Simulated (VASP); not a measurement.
Calculation: PBEsol GGA, VASP's PBE PAW potentials (set 64) (plane waves; VASP 6.6.1).

The input files of a VASP run:

### KPOINTS
```
Regular mesh
0
Gamma
 5 5 7
0 0 0
```

INCAR:
```
ALGO = Normal
EDIFF = 1E-7
EDIFFG = -0.01
ENCUT = 520
GGA = PS
IBRION = 2
ISIF = 4
ISMEAR = 0
LASPH = .TRUE.
LCHARG = .FALSE.
LMAXMIX = 4
LREAL = .FALSE.
LWAVE = .FALSE.
NELM = 100
NSW = 30
PREC = Accurate
SIGMA = 0.05
SYSTEM = PbO2
```

### POSCAR
```
PbO2
1.0
  4.9432332616   0.0000000000   0.0000000000
  0.0000000000   4.9432332616   0.0000000000
  0.0000000000   0.0000000000   3.3823195943
Pb O
2 4
Cartesian
  0.0000000000   0.0000000000   0.0000000000
  2.4716166308   2.4716166308   1.6911597972
  1.5196002346   1.5196002346   0.0000000000
  3.9912168654   0.9520163962   1.6911597972
  0.9520163962   3.9912168654   1.6911597972
  3.4236330270   3.4236330270   0.0000000000
```

POTCAR, in this order: Pb_d O (PBE.64 set). Program: vasp_std.

The resulting files:

### OUTCAR
```
 ion  position               nearest neighbor table
   1  0.000  0.000  0.000-   3 2.15   6 2.15   5 2.16   4 2.16   4 2.16   5 2.16   2 3.88   2 3.88
                             2 3.88   2 3.88   2 3.88   2 3.88   2 3.88   2 3.88
   2  0.500  0.500  0.500-   4 2.15   5 2.15   3 2.16   6 2.16   3 2.16   6 2.16   1 3.88   1 3.88
                             1 3.88   1 3.88   1 3.88   1 3.88   1 3.88   1 3.88
   3  0.307  0.307  0.000-   1 2.15   2 2.16   2 2.16
   4  0.807  0.193  0.500-   2 2.15   1 2.16   1 2.16
   5  0.193  0.807  0.500-   2 2.15   1 2.16   1 2.16
   6  0.693  0.693  0.000-   1 2.15   2 2.16   2 2.16
  LATTYP: Found a simple tetragonal cell.
 ALAT       =     4.9432332616
 C/A-ratio  =     0.6842322454
 Subroutine PRICEL returns:
 Original cell was already a primitive cell.
 Subroutine GETGRP returns: Found 16 space group operations
The static configuration has the point symmetry D_2h.
 The point group associated with its full space group is D_4h.
The dynamic configuration has the point symmetry D_2h.
 Subroutine INISYM returns: Found 16 space group operations
 Subroutine IBZKPT returns following result:
 Found     24 irreducible k-points:

 Following reciprocal coordinates:
            Coordinates               Weight
  0.000000  0.000000  0.000000      1.000000
  0.200000  0.000000  0.000000      4.000000
  0.400000  0.000000  0.000000      4.000000
  0.200000  0.200000  0.000000      4.000000
  0.400000  0.200000  0.000000      8.000000
  0.400000  0.400000  0.000000      4.000000
  0.000000  0.000000  0.142857      2.000000
  0.200000  0.000000  0.142857      8.000000
  0.400000  0.000000  0.142857      8.000000
  0.200000  0.200000  0.142857      8.000000
  0.400000  0.200000  0.142857     16.000000
  0.400000  0.400000  0.142857      8.000000
  0.000000  0.000000  0.285714      2.000000
  0.200000  0.000000  0.285714      8.000000
  0.400000  0.000000  0.285714      8.000000
  0.200000  0.200000  0.285714      8.000000
...
```

### OSZICAR
```
       N       E                     dE             d eps       ncg     rms          rms(c)
DAV:   1     0.689764803164E+03    0.68976E+03   -0.26566E+04  1488   0.207E+03
DAV:   2     0.579068993114E+02   -0.63186E+03   -0.61079E+03  1621   0.558E+02
DAV:   3    -0.351980593118E+02   -0.93105E+02   -0.90410E+02  1938   0.231E+02
DAV:   4    -0.389940420378E+02   -0.37960E+01   -0.37844E+01  1841   0.508E+01
DAV:   5    -0.391323724036E+02   -0.13833E+00   -0.13830E+00  1997   0.914E+00    0.130E+01
DAV:   6    -0.340792471241E+02    0.50531E+01   -0.21935E+01  2294   0.556E+01    0.432E+00
DAV:   7    -0.340811293856E+02   -0.18823E-02   -0.15432E+00  1608   0.950E+00    0.268E+00
DAV:   8    -0.340533624973E+02    0.27767E-01   -0.44680E-01  2342   0.670E+00    0.113E+00
DAV:   9    -0.340263095452E+02    0.27053E-01   -0.11109E-01  2383   0.430E+00    0.121E-01
DAV:  10    -0.340275102391E+02   -0.12007E-02   -0.94043E-03  1677   0.568E-01    0.935E-02
DAV:  11    -0.340274840519E+02    0.26187E-04   -0.26690E-04  2356   0.152E-01    0.387E-02
DAV:  12    -0.340274714255E+02    0.12626E-04   -0.30791E-05  2281   0.511E-02    0.177E-02
DAV:  13    -0.340274657711E+02    0.56544E-05   -0.26944E-05  2471   0.635E-02    0.418E-03
DAV:  14    -0.340274664167E+02   -0.64561E-06   -0.28389E-06  2302   0.171E-02    0.140E-03
DAV:  15    -0.340274667550E+02   -0.33831E-06   -0.10657E-07  1157   0.430E-03    0.331E-04
DAV:  16    -0.340274666671E+02    0.87929E-07   -0.51402E-08  1045   0.285E-03
   1 F= -.34027467E+02 E0= -.34027430E+02  d E =-.340275E+02
       N       E                     dE             d eps       ncg     rms          rms(c)
DAV:   1    -0.340338362226E+02   -0.63695E-02   -0.55869E-01  1502   0.557E+00    0.407E-01
DAV:   2    -0.340316251328E+02    0.22111E-02   -0.23673E-02  1929   0.147E+00    0.242E-01
DAV:   3    -0.340294988511E+02    0.21263E-02   -0.31062E-03  2207   0.725E-01    0.363E-02
DAV:   4    -0.340295415786E+02   -0.42728E-04   -0.68679E-04  1861   0.193E-01    0.175E-02
DAV:   5    -0.340295379613E+02    0.36174E-05   -0.28866E-05  1934   0.565E-02    0.347E-03
DAV:   6    -0.340295385127E+02   -0.55143E-06   -0.68366E-06  1898   0.219E-02    0.283E-03
DAV:   7    -0.340295385358E+02   -0.23048E-07   -0.22781E-07  1300   0.505E-03
   2 F= -.34029539E+02 E0= -.34029502E+02  d E =-.207187E-02
       N       E                     dE             d eps       ncg     rms          rms(c)
DAV:   1    -0.340313013144E+02   -0.17628E-02   -0.18894E-01  1502   0.324E+00    0.236E-01
DAV:   2    -0.340305611776E+02    0.74014E-03   -0.80033E-03  1929   0.858E-01    0.140E-01
DAV:   3    -0.340298434028E+02    0.71777E-03   -0.10495E-03  2200   0.421E-01    0.208E-02
DAV:   4    -0.340298580921E+02   -0.14689E-04   -0.23037E-04  1836   0.112E-01    0.102E-02
DAV:   5    -0.340298569784E+02    0.11137E-05   -0.95240E-06  1944   0.325E-02    0.201E-03
DAV:   6    -0.340298571691E+02   -0.19068E-06   -0.22390E-06  1860   0.120E-02    0.166E-03
DAV:   7    -0.340298571761E+02   -0.70359E-08   -0.62224E-08  1066   0.293E-03
   3 F= -.34029857E+02 E0= -.34029820E+02  d E =-.239051E-02
       N       E                     dE             d eps       ncg     rms          rms(c)
DAV:   1    -0.340303527421E+02   -0.49557E-03   -0.78867E-02  1510   0.202E+00    0.125E-01
DAV:   2    -0.340302319609E+02    0.12078E-03   -0.20609E-03  2326   0.444E-01    0.731E-02
DAV:   3    -0.340301023966E+02    0.12956E-03   -0.13262E-04  2296   0.142E-01    0.137E-02
DAV:   4    -0.340301000067E+02    0.23899E-05   -0.24955E-05  2318   0.408E-02    0.312E-03
DAV:   5    -0.340301001629E+02   -0.15626E-06   -0.56320E-07  1618   0.785E-03    0.970E-04
DAV:   6    -0.340301001840E+02   -0.21065E-07   -0.38559E-08   954   0.244E-03
   4 F= -.34030100E+02 E0= -.34030063E+02  d E =-.243008E-03
       N       E                     dE             d eps       ncg     rms          rms(c)
DAV:   1    -0.340302137092E+02   -0.11355E-03   -0.24535E-02  1503   0.113E+00    0.700E-02
DAV:   2    -0.340301758344E+02    0.37875E-04   -0.64066E-04  2326   0.248E-01    0.408E-02
DAV:   3    -0.340301355275E+02    0.40307E-04   -0.41225E-05  2281   0.791E-02    0.765E-03
DAV:   4    -0.340301348163E+02    0.71118E-06   -0.78571E-06  2318   0.229E-02    0.175E-03
DAV:   5    -0.340301348767E+02   -0.60374E-07   -0.15401E-07  1182   0.443E-03
   5 F= -.34030135E+02 E0= -.34030098E+02  d E =-.277701E-03
```

**OUTCAR**
```
------------------------ aborting loop because EDIFF is reached ----------------------------------------
  FORCE on cell =-STRESS in cart. coord.  units (eV):
  Direction    XX          YY          ZZ          XY          YZ          ZX
  --------------------------------------------------------------------------------------
  Total        2.2312275      2.2312275      2.2333334     -0.0000000      0.0000000      0.0000000
  in kB       43.2531338     43.2531338     43.2939576     -0.0000000      0.0000000      0.0000000
  external PRESSURE =      43.2667417 kB  Pullay stress =       0.0000000 kB
  volume of cell :       82.65
      direct lattice vectors                 reciprocal lattice vectors
     4.924909615  0.000000000  0.000000000     0.203049412 -0.000000000  0.000000000
     0.000000000  4.924909615  0.000000000    -0.000000000  0.203049412  0.000000000
     0.000000000  0.000000000  3.407534971     0.000000000  0.000000000  0.293467274
 POSITION                                       TOTAL-FORCE (eV/Angst)
 -----------------------------------------------------------------------------------
      0.00000      0.00000      0.00000        -0.000000      0.000000      0.000000
      2.46245      2.46245      1.70377        -0.000000      0.000000      0.000000
      1.51298      1.51298      0.00000        -0.000312     -0.000312     -0.000000
      3.97544      0.94947      1.70377        -0.000312      0.000312      0.000000
      0.94947      3.97544      1.70377         0.000312     -0.000312      0.000000
      3.41193      3.41193      0.00000         0.000312      0.000312      0.000000
 -----------------------------------------------------------------------------------
    total drift:                                0.000000     -0.000000     -0.000000
  FREE ENERGIE OF THE ION-ELECTRON SYSTEM (eV)
  ---------------------------------------------------
  free  energy   TOTEN  =       -34.0301348767 eV

  energy  without entropy=      -34.0300601334  energy(sigma->0) =      -34.03009751

 reached required accuracy - stopping structural energy minimisation
```
(Selected blocks of OUTCAR.)

### CONTCAR
```
PbO2
   1.00000000000000
     4.9249096147142506    0.0000000000000000    0.0000000000000000
     0.0000000000000000    4.9249096147142506    0.0000000000000000
     0.0000000000000000    0.0000000000000000    3.4075349706979750
  Pb              O
     2     4
Direct
     0.0000000000000000    0.0000000000000000    0.0000000000000000
     0.5000000000000000    0.5000000000000000    0.5000000000000000
     0.3072101129948168    0.3072101129948168    0.0000000000000000
     0.8072101129948167    0.1927898870051832    0.5000000000000000
     0.1927898870051832    0.8072101129948167    0.5000000000000000
     0.6927898870051833    0.6927898870051833    0.0000000000000000
```

OUTCAR:
```
 val. band max:        4.3117927376   @ k =   0.0000   0.0000   0.1429

 cond. band min:       4.4520341818   @ k =   0.0000   0.0000   0.0000


 Fermi energy:         4.3893068459

 k-point     1 :       0.0000    0.0000    0.0000
  band No.  band energies     occupation
      1     -14.0146      2.00000
      2     -13.8567      2.00000
      3     -12.1170      2.00000
      4     -12.1170      2.00000
      5     -11.1562      2.00000
      6     -10.9229      2.00000
      7     -10.8855      2.00000
      8     -10.8855      2.00000
      9     -10.6969      2.00000
     10     -10.5598      2.00000
     11     -10.5262      2.00000
     12     -10.4958      2.00000
     13     -10.4958      2.00000
     14      -8.2925      2.00000
     15      -3.8141      2.00000
     16       0.8395      2.00000
     17       0.9851      2.00000
     18       0.9851      2.00000
     19       2.2135      2.00000
     20       2.5518      2.00000
     21       2.6639      2.00000
     22       3.7196      2.00000
     23       3.7528      2.00000
     24       3.7528      2.00000
     25       3.7649      2.00000
     26       3.7649      2.00000
     27       4.4520      0.07603
     28       8.7278      0.00000
     29      10.1459      0.00000
     30      10.1459      0.00000
     31      13.9681      0.00000

 k-point     2 :       0.2000    0.0000    0.0000
  band No.  band energies     occupation
      1     -13.9017      2.00000
      2     -13.7860      2.00000
      3     -12.4790      2.00000
      4     -12.3585      2.00000
      5     -10.8794      2.00000
      6     -10.8789      2.00000
      7     -10.8515      2.00000
      8     -10.7972      2.00000
      9     -10.6763      2.00000
     10     -10.5397      2.00000
     11     -10.5041      2.00000
     12     -10.5036      2.00000
     13     -10.4377      2.00000
     14      -8.4570      2.00000
     15      -3.5671      2.00000
     16      -0.0179      2.00000
     17       0.9920      2.00000
...
```

Unless said otherwise, spin-orbit coupling is left out, though it shifts the bands of the heavy elements here.

The compound is PbO2 in the rutile structure. This cell is one point of a volume scan, at 0.97 of the reference volume. Symmetry was kept, so distortions that lower it aren't found.
